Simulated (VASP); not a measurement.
All values below come from PBE GGA, VASP's PBE PAW potentials (set 64) (plane waves; VASP).

VASP input:

**INCAR**
```
SIGMA=0.1   ! width (eV)
ALGO=Normal
ISMEAR=1   ! Methfessel-Paxton
GGA=PE   ! PBE
LDIPOL=.TRUE.
ENCUT=400   ! plane-wave cut-off (eV)
NELMIN=4
LORBIT=11   ! lm-projected
EDIFF=1E-6   ! SCF stop (eV)
DIPOL=0.5 0.5 0.5
NELM=100
LWAVE=.FALSE.
IDIPOL=3
LCHARG=.FALSE.
LASPH=.TRUE.   ! aspherical one-centre terms
LVHAR=.TRUE.
LMAXMIX=4
SYSTEM=Rh(210) slab
PREC=Normal
LREAL=Auto   ! projection in real space or not
```

### KPOINTS
```
Automatic mesh
0
Gamma
8 8 1
0 0 0
```

File POSCAR:
```
Rh(210) slab
1
    4.6904837605     0.0000000000     0.0000000000
    3.1269888377     3.4960802843     0.0000000000
    0.0000000000     0.0000000000    30.5319886853
Rh
18
Direct
  0.4491356714   0.4491356714   0.2660079117
  0.7511018632   0.7511018632   0.2914072372
  0.0526373840   0.0526373840   0.3162358857
  0.3482447297   0.3482447297   0.3461424396
  0.6473058379   0.6473058379   0.3741983676
  0.9494673835   0.9494673835   0.4015808330
  0.2497320213   0.2497320213   0.4301282448
  0.5505119341   0.5505119341   0.4578559093
  0.8509698180   0.8509698180   0.4854571567
  0.1490301820   0.1490301820   0.5145428433
  0.4494880659   0.4494880659   0.5421440907
  0.7502679787   0.7502679787   0.5698717552
  0.0505326165   0.0505326165   0.5984191670
  0.3526941621   0.3526941621   0.6258016324
  0.6517552703   0.6517552703   0.6538575604
  0.9473626160   0.9473626160   0.6837641143
  0.2488981368   0.2488981368   0.7085927628
  0.5508643286   0.5508643286   0.7339920883
```

POTCAR, in this order: Rh_pv (PBE.64 set). Program: vasp_std. Read from the step before: WAVECAR.

Output of the run:

**OUTCAR**
```
 ion  position               nearest neighbor table
   1  0.449  0.449  0.266-   4 2.59   3 2.61   3 2.61   2 2.67   2 2.67   2 2.70
   2  0.751  0.751  0.291-   3 2.67   3 2.67   1 2.67   1 2.67   4 2.67   4 2.67   5 2.68   3 2.69
                             1 2.70
   3  0.053  0.053  0.316-   1 2.61   1 2.61   2 2.67   2 2.67   4 2.69   2 2.69   5 2.73   5 2.73
                             4 2.75   4 2.75   6 2.75
   4  0.348  0.348  0.346-   1 2.59   2 2.67   2 2.67   3 2.69   6 2.70   6 2.70   7 2.70   5 2.70
                             5 2.71   5 2.71   3 2.75   3 2.75
   5  0.647  0.647  0.374-   2 2.68   8 2.69   6 2.69   6 2.69   4 2.70   7 2.71   7 2.71   4 2.71
                             4 2.71   6 2.72   3 2.73   3 2.73
   6  0.949  0.949  0.402-   5 2.69   5 2.69   9 2.70   4 2.70   4 2.70   7 2.71   7 2.71   8 2.71
                             8 2.71   7 2.72   5 2.72   3 2.75
   7  0.250  0.250  0.430-   9 2.70   9 2.70   4 2.70   8 2.70   8 2.70   8 2.71   6 2.71   6 2.71
                             5 2.71   5 2.71   6 2.72  10 2.72
   8  0.551  0.551  0.458-   5 2.69   7 2.70   7 2.70   9 2.70   9 2.70   9 2.71   7 2.71   6 2.71
                             6 2.71  11 2.72  10 2.72  10 2.72
   9  0.851  0.851  0.485-   6 2.70   7 2.70   7 2.70   8 2.70   8 2.70  10 2.70   8 2.71  11 2.72
                            11 2.72  12 2.72  10 2.73  10 2.73
  10  0.149  0.149  0.515-  13 2.70  12 2.70  12 2.70  11 2.70  11 2.70   9 2.70  11 2.71   8 2.72
                             8 2.72   7 2.72   9 2.73   9 2.73
  11  0.449  0.449  0.542-  14 2.69  12 2.70  12 2.70  10 2.70  10 2.70  10 2.71  12 2.71  13 2.71
                            13 2.71   8 2.72   9 2.72   9 2.72
  12  0.750  0.750  0.570-  10 2.70  10 2.70  15 2.70  11 2.70  11 2.70  11 2.71  13 2.71  13 2.71
                            14 2.71  14 2.71  13 2.72   9 2.72
  13  0.051  0.051  0.598-  14 2.69  14 2.69  10 2.70  15 2.70  15 2.70  12 2.71  12 2.71  11 2.71
                            11 2.71  12 2.72  14 2.72  16 2.75
  14  0.353  0.353  0.626-  17 2.68  11 2.69  13 2.69  13 2.69  15 2.70  12 2.71  12 2.71  15 2.71
                            15 2.71  13 2.72  16 2.73  16 2.73
  15  0.652  0.652  0.654-  18 2.59  17 2.67  17 2.67  16 2.69  13 2.70  13 2.70  12 2.70  14 2.70
                            14 2.71  14 2.71  16 2.75  16 2.75
  16  0.947  0.947  0.684-  18 2.61  18 2.61  17 2.67  17 2.67  15 2.69  17 2.69  14 2.73  14 2.73
                            15 2.75  15 2.75  13 2.75
  17  0.249  0.249  0.709-  16 2.67  16 2.67  18 2.67  18 2.67  15 2.67  15 2.67  14 2.68  16 2.69
                            18 2.70
  18  0.551  0.551  0.734-  15 2.59  16 2.61  16 2.61  17 2.67  17 2.67  17 2.70
  LATTYP: Found a base centered orthorhombic cell.
 ALAT       =     3.8297641870
 B/A-ratio  =     2.2360677723
 C/A-ratio  =     7.9722894660
 Subroutine PRICEL returns:
 Original cell was already a primitive cell.
 Subroutine GETGRP returns: Found  4 space group operations
The static configuration has the point symmetry C_2h.
The dynamic configuration has the point symmetry C_2h.
 Subroutine INISYM returns: Found  4 space group operations
 Subroutine IBZKPT returns following result:
 Found     21 irreducible k-points:

 Following reciprocal coordinates:
            Coordinates               Weight
  0.000000  0.000000  0.000000      1.000000
  0.125000  0.000000  0.000000      4.000000
  0.250000  0.000000  0.000000      4.000000
  0.375000  0.000000  0.000000      4.000000
  0.500000  0.000000  0.000000      2.000000
  0.125000  0.125000  0.000000      2.000000
  0.250000  0.125000  0.000000      4.000000
  0.375000  0.125000  0.000000      4.000000
  0.500000  0.125000  0.000000      4.000000
 -0.375000  0.125000  0.000000      4.000000
 -0.250000  0.125000  0.000000      4.000000
 -0.125000  0.125000  0.000000      2.000000
  0.250000  0.250000  0.000000      2.000000
  0.375000  0.250000  0.000000      4.000000
  0.500000  0.250000  0.000000      4.000000
 -0.375000  0.250000  0.000000      4.000000
 -0.250000  0.250000  0.000000      2.000000
  0.375000  0.375000  0.000000      2.000000
  0.500000  0.375000  0.000000      4.000000
 -0.375000  0.375000  0.000000      2.000000
  0.500000  0.500000  0.000000      1.000000
   k-points           NKPTS =     21   k-points in BZ     NKDIM =     21   number of bands    NBANDS=    162
   number of dos      NEDOS =    301   number of ions     NIONS =     18
   total plane-waves  NPLWV =  86400
   dimension x,y,z NGX =    24 NGY =   24 NGZ =  150
...
```

File OSZICAR:
```
       N       E                     dE             d eps       ncg     rms          rms(c)
DAV:   1    -0.125540352846E+03   -0.12554E+03   -0.77303E-02  8610   0.195E+00    0.304E+00
DAV:   2    -0.143483388945E+03   -0.17943E+02   -0.10629E+01  8610   0.300E+01    0.432E+01
DAV:   3    -0.125508186316E+03    0.17975E+02   -0.82275E+00  8562   0.156E+01    0.360E+00
DAV:   4    -0.125468647612E+03    0.39539E-01   -0.41550E-01  7278   0.333E+00    0.171E+00
DAV:   5    -0.125450661214E+03    0.17986E-01   -0.51600E-02  7186   0.151E+00    0.536E-01
DAV:   6    -0.125449501160E+03    0.11601E-02   -0.12128E-02  7230   0.909E-01    0.393E-01
DAV:   7    -0.125448794841E+03    0.70632E-03   -0.28122E-03  7114   0.445E-01    0.236E-01
DAV:   8    -0.125448402988E+03    0.39185E-03   -0.66488E-04  7204   0.223E-01    0.132E-01
DAV:   9    -0.125448311706E+03    0.91282E-04   -0.17726E-04  7374   0.737E-02    0.714E-02
DAV:  10    -0.125448308734E+03    0.29718E-05   -0.38308E-05  7088   0.468E-02    0.626E-02
DAV:  11    -0.125448303120E+03    0.56141E-05   -0.16945E-05  6892   0.308E-02    0.305E-02
DAV:  12    -0.125448303119E+03    0.12151E-08   -0.84603E-06  6212   0.229E-02
   1 F= -.12544830E+03 E0= -.12544886E+03  d E =0.167176E-02
```

File OUTCAR:
```
------------------------ aborting loop because EDIFF is reached ----------------------------------------
  FORCE on cell =-STRESS in cart. coord.  units (eV):
  Direction    XX          YY          ZZ          XY          YZ          ZX
  --------------------------------------------------------------------------------------
  Total       -7.3745744     -6.7001790     -2.3745738     -0.3769981     -0.0314616     -0.0703484
  in kB      -23.5989901    -21.4408927     -7.5987495     -1.2064119     -0.1006785     -0.2251181
  external PRESSURE =     -17.5462108 kB  Pullay stress =       0.0000000 kB
  volume of cell :      500.67
      direct lattice vectors                 reciprocal lattice vectors
     4.690483761  0.000000000  0.000000000     0.213197625 -0.190689727  0.000000000
     3.126988838  3.496080284  0.000000000     0.000000000  0.286034621  0.000000000
     0.000000000  0.000000000 30.531988685     0.000000000  0.000000000  0.032752534
 POSITION                                       TOTAL-FORCE (eV/Angst)
 -----------------------------------------------------------------------------------
      3.51111      1.57021      8.12175         0.004528      0.002025      0.003650
      5.87172      2.62591      8.89724        -0.001617     -0.000723     -0.002169
      0.41149      0.18402      9.65531        -0.006562     -0.002934      0.011011
      2.72239      1.21749     10.56842        -0.005216     -0.002333     -0.005956
      5.06030      2.26303     11.42502         0.010042      0.004491     -0.005884
      7.42244      3.31941     12.26106         0.002537      0.001135     -0.000333
      1.95227      0.87308     13.13267         0.008104      0.003624     -0.004097
      4.30361      1.92463     13.97925         0.005874      0.002627     -0.004056
      6.65243      2.97506     14.82197         0.003132      0.001401     -0.003731
      1.16504      0.52102     15.71002        -0.003132     -0.001401      0.003731
      3.51386      1.57145     16.55274        -0.005874     -0.002627      0.004056
      5.86520      2.62300     17.39932        -0.008104     -0.003624      0.004097
      0.39504      0.17667     18.27093        -0.002537     -0.001135      0.000333
      2.75718      1.23305     19.10697        -0.010042     -0.004491      0.005884
      5.09508      2.27859     19.96357         0.005216      0.002333      0.005956
      7.40598      3.31206     20.87668         0.006562      0.002934     -0.011011
      1.94575      0.87017     21.63475         0.001617      0.000723      0.002169
      4.30637      1.92587     22.41024        -0.004528     -0.002025     -0.003650
 -----------------------------------------------------------------------------------
    total drift:                                0.000000      0.000000     -0.000000
  FREE ENERGIE OF THE ION-ELECTRON SYSTEM (eV)
  ---------------------------------------------------
  free  energy   TOTEN  =      -125.4483031185 eV

  energy  without entropy=     -125.4499748776  energy(sigma->0) =     -125.44886037

 total charge

# of ion       s       p       d       tot
------------------------------------------
    1        0.365   6.134   7.176  13.676
    2        0.396   6.228   7.069  13.692
    3        0.405   6.270   7.061  13.736
    4        0.407   6.294   7.058  13.759
    5        0.402   6.287   7.060  13.749
    6        0.402   6.288   7.054  13.744
    7        0.405   6.287   7.064  13.756
    8        0.405   6.289   7.060  13.753
    9        0.403   6.288   7.056  13.747
   10        0.403   6.288   7.056  13.747
   11        0.405   6.289   7.060  13.753
   12        0.405   6.287   7.064  13.756
   13        0.402   6.288   7.054  13.744
   14        0.402   6.287   7.060  13.749
   15        0.407   6.294   7.058  13.759
   16        0.405   6.270   7.061  13.736
   17        0.396   6.228   7.069  13.692
   18        0.365   6.134   7.176  13.676
--------------------------------------------------
tot          7.183 112.728 127.315 247.226
```
(Selected blocks of OUTCAR.)

The cell is a thin slab with vacuum, built from Rh (fcc): (210) face.
